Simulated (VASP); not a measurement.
A convergence study with VASP on TiAl (space group P1): a few settings are varied, all else stays as given below, so the limit is that of these other settings. The cell's lengths are 1 % over those of the tabulated start and both atoms are moved off their ideal sites, so it is off equilibrium.

```yaml
crystal:
  lattice:
    - [2.85830, 0.00000, 0.00000]
    - [0.00000, 2.85830, 0.00000]
    - [0.00000, 0.00000, 4.11070]
  atoms:
    - { symbol: Ti, position: [0.00372, 0.98463, 0.01185] }
    - { symbol: Al, position: [0.51748, 0.51537, 0.48815] }
```

Level of theory: PBE GGA, VASP's PBE PAW potentials (set 64) (plane waves; VASP 6.6.1). The last row used: 550 eV cut-off, 10×10×7 Γ-centred mesh, first-order Methfessel-Paxton smearing of 0.10 eV, potentials Ti_sv Al.

```
setting                      E (eV/atom)  pressure (GPa)  largest force (eV/Å)  electronic steps
---------------------------  -----------  --------------  --------------------  ----------------
ALGO = Normal, EDIFF = 1E-2      -6.1667           -4.79                 0.639                 9
ALGO = Normal, EDIFF = 1E-3      -6.1670           -3.67                 0.636                10
ALGO = Normal, EDIFF = 1E-4      -6.1670           -3.41                 0.639                11
ALGO = Normal, EDIFF = 1E-5      -6.1670           -3.13                 0.639                12
ALGO = Normal, EDIFF = 1E-6      -6.1670           -3.01                 0.639                13
ALGO = Normal, EDIFF = 1E-7      -6.1670           -2.99                 0.639                15
ALGO = Normal, EDIFF = 1E-8      -6.1670           -2.99                 0.639                17
ALGO = Normal, EDIFF = 1E-9      -6.1670           -2.99                 0.639                18
ALGO = Fast, EDIFF = 1E-2        -6.1654           -9.46                 0.692                10
ALGO = Fast, EDIFF = 1E-3        -6.1665           -2.53                 0.645                13
ALGO = Fast, EDIFF = 1E-4        -6.1669           -3.22                 0.639                18
ALGO = Fast, EDIFF = 1E-5        -6.1669           -3.11                 0.638                24
ALGO = Fast, EDIFF = 1E-6        -6.1670           -3.02                 0.639                32
ALGO = All, EDIFF = 1E-2         -6.1652           -4.37                 0.635                12
ALGO = All, EDIFF = 1E-3         -6.1667           -2.95                 0.643                14
ALGO = All, EDIFF = 1E-4         -6.1669           -3.04                 0.633                17
ALGO = All, EDIFF = 1E-5         -6.1670           -3.01                 0.638                21
ALGO = All, EDIFF = 1E-6         -6.1670           -2.97                 0.639                25
ALGO = All, EDIFF = 1E-7         -6.1670           -2.99                 0.639                30
ALGO = All, EDIFF = 1E-8         -6.1670           -2.99                 0.639                36
ALGO = All, EDIFF = 1E-9         -6.1670           -2.99                 0.639                45
```

Left out are rungs that failed or repeat a setting and relaxations that didn't move; long series are thinned to 24 rows.

The structure was generated: TiAl was put into the ordered L1₀ structure, that of its known γ phase. The cell was not relaxed at this level, it is distorted from the ideal structure. The electron count is odd and the run is not spin-polarised, which forces a metal.
